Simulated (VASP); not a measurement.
A VASP calculation is set up with these files.

POSCAR:
```
NbRh
1
    2.8566700000     0.0000000000     0.0000000000
    0.0000000000     2.8566700000     0.0000000000
    0.0000000000     0.0000000000     3.8803700000
Nb Rh
1 1
Direct
  0.0000000000   0.0000000000   0.0000000000
  0.5000000000   0.5000000000   0.5000000000
```

File KPOINTS:
```
Automatic mesh
0
Gamma
2 2 2
0 0 0
```

**INCAR**
```
SYSTEM = NbRh
PREC = Accurate
ENCUT = 400
EDIFF = 1E-6
NELM = 25
ALGO = VeryFast
LREAL = .FALSE.
LASPH = .TRUE.
ISMEAR = 1
SIGMA = 0.1
GGA = PE
LMAXMIX = 4
LWAVE = .FALSE.
LCHARG = .FALSE.
ISIF = 2
HFSCREEN = 0.2
AEXX = 0.25
LHFCALC = .TRUE.
PRECFOCK = Fast
ISYM = 3
```

POTCAR, in this order: Nb_sv Rh_pv (PBE.64 set). Program: vasp_std.

Output

**standard output**
```
 POSCAR found type information on POSCAR NbRh
 POSCAR found :  2 types and       2 ions
 Reading from existing POTCAR
 Reading from existing POTCAR
 LDA part: xc-table for (Slater+PW92), standard interpolation
 POSCAR, INCAR and KPOINTS ok, starting setup
 WAVECAR not read
 entering main loop
       N       E                     dE             d eps       ncg     rms          rms(c)
RMM:   1    -0.141559591370E+04   -0.14156E+04   -0.14657E+04   108   0.130E+03
RMM:   2    -0.157737318210E+04   -0.16178E+03   -0.38536E+03   108   0.454E+02
RMM:   3    -0.153430452368E+04    0.43069E+02   -0.49077E+02   108   0.268E+02
RMM:   4    -0.154281467946E+04   -0.85102E+01   -0.11495E+02   108   0.133E+02
RMM:   5    -0.154574496249E+04   -0.29303E+01   -0.46706E+01   108   0.767E+01
RMM:   6    -0.154663118513E+04   -0.88622E+00   -0.27279E+01   108   0.534E+01
RMM:   7    -0.154758604288E+04   -0.95486E+00   -0.20256E+01   108   0.455E+01
RMM:   8    -0.154809614688E+04   -0.51010E+00   -0.12642E+01   108   0.331E+01
RMM:   9    -0.154882006071E+04   -0.72391E+00   -0.14437E+01   367   0.293E+01
RMM:  10    -0.154919850421E+04   -0.37844E+00   -0.68096E+00   375   0.112E+01
RMM:  11    -0.154919893766E+04   -0.43346E-03   -0.43648E+00   366   0.967E+00
RMM:  12    -0.154914340398E+04    0.55534E-01   -0.37244E+00   371   0.906E+00    0.927E+00
RMM:  13     0.127107318583E+03    0.16763E+04   -0.43000E+01   383   0.579E+01    0.240E+01
RMM:  14     0.124874920587E+03   -0.22324E+01   -0.31088E+01   372   0.442E+01    0.107E+01
RMM:  15     0.129937277892E+03    0.50624E+01   -0.20434E+01   351   0.344E+01    0.101E+01
RMM:  16     0.126204394535E+03   -0.37329E+01   -0.17325E+01   351   0.326E+01    0.105E+01
RMM:  17     0.129560452257E+03    0.33561E+01   -0.22643E+01   347   0.345E+01    0.109E+01
RMM:  18     0.125931219397E+03   -0.36292E+01   -0.20592E+01   357   0.354E+01    0.106E+01
RMM:  19     0.130012615039E+03    0.40814E+01   -0.21887E+01   344   0.345E+01    0.986E+00
RMM:  20     0.127018287892E+03   -0.29943E+01   -0.15182E+01   349   0.309E+01    0.916E+00
RMM:  21     0.129829765695E+03    0.28115E+01   -0.16470E+01   343   0.298E+01    0.955E+00
RMM:  22     0.126230802148E+03   -0.35990E+01   -0.17578E+01   354   0.321E+01    0.107E+01
RMM:  23     0.129688977944E+03    0.34582E+01   -0.22615E+01   345   0.348E+01    0.116E+01
RMM:  24     0.125125734281E+03   -0.45632E+01   -0.23492E+01   358   0.378E+01    0.114E+01
RMM:  25     0.130253856250E+03    0.51281E+01   -0.24373E+01   344   0.365E+01

 -----------------------------------------------------------------------------
|                                                                             |
|           W    W    AA    RRRRR   N    N  II  N    N   GGGG   !!!           |
|           W    W   A  A   R    R  NN   N  II  NN   N  G    G  !!!           |
|           W    W  A    A  R    R  N N  N  II  N N  N  G       !!!           |
|           W WW W  AAAAAA  RRRRR   N  N N  II  N  N N  G  GGG   !            |
|           WW  WW  A    A  R   R   N   NN  II  N   NN  G    G                |
|           W    W  A    A  R    R  N    N  II  N    N   GGGG   !!!           |
|                                                                             |
|     The electronic self-consistency was not achieved in the given           |
|     number of steps (NELM). The forces and other quantities evaluated       |
|     might not be reliable so examine the results carefully. If you find     |
|     spurious results, we suggest increasing NELM, if you were close to      |
|     convergence or switching to a different ALGO or adjusting the           |
|     density mixing parameters otherwise.                                    |
|                                                                             |
 -----------------------------------------------------------------------------

   1 F= 0.13025386E+03 E0= 0.13025369E+03  d E =0.505929E-03
```

OUTCAR:
```
------------------------ aborting loop EDIFF was not reached (unconverged)  ----------------------------
  FORCE on cell =-STRESS in cart. coord.  units (eV):
  Direction    XX          YY          ZZ          XY          YZ          ZX
  --------------------------------------------------------------------------------------
  Total     -133.8277774   -133.8277774   -141.3467481      0.0000000      0.0000000      0.0000000
  in kB    -6771.1675673  -6771.1675673  -7151.5983809      0.0000000      0.0000000      0.0000000
  external PRESSURE =   -6897.9778385 kB  Pullay stress =       0.0000000 kB
  volume of cell :       31.67
      direct lattice vectors                 reciprocal lattice vectors
     2.856670000  0.000000000  0.000000000     0.350057935  0.000000000  0.000000000
     0.000000000  2.856670000  0.000000000     0.000000000  0.350057935  0.000000000
     0.000000000  0.000000000  3.880370000     0.000000000  0.000000000  0.257707384
 POSITION                                       TOTAL-FORCE (eV/Angst)
 -----------------------------------------------------------------------------------
      0.00000      0.00000      0.00000         0.000000      0.000000      0.000000
      1.42833      1.42833      1.94019         0.000000      0.000000      0.000000
 -----------------------------------------------------------------------------------
    total drift:                               -0.035065      0.010964     -0.176322
  FREE ENERGIE OF THE ION-ELECTRON SYSTEM (eV)
  ---------------------------------------------------
  free  energy   TOTEN  =       130.2538562503 eV

  energy  without entropy=      130.2533503215  energy(sigma->0) =      130.25368761

  exchange ACFDT corr.  =         0.00585937  see jH, gK, PRB 81, 115126
```
(Selected blocks of OUTCAR.)

Task: From input and log, find the fault in this run and mend it.

Result: The cause: a hybrid functional was run with ALGO = VeryFast. Convergence was not reached. Against the mended run on the same mesh, the energy per atom (σ→0) rises by 76.347 eV/atom; the pressure falls by 672.71 GPa. To mend it, set ALGO = Normal.

The mended run (HSE06 screened hybrid, plane waves, VASP's PBE PAW potentials (set 64)) converges, and its OSZICAR ends with
```
   1 F= -.22438905E+02 E0= -.22439388E+02  d E =0.144948E-02
```

The structure comes from a computed database's NbRh entry (P4/mmm); how it stands against other phases isn't given here. The cell was not relaxed at this level. The 2×2×2 k-mesh, kept in both runs, is too coarse for this metal: the mended run is self-consistent, but its energy is not converged with k-points.
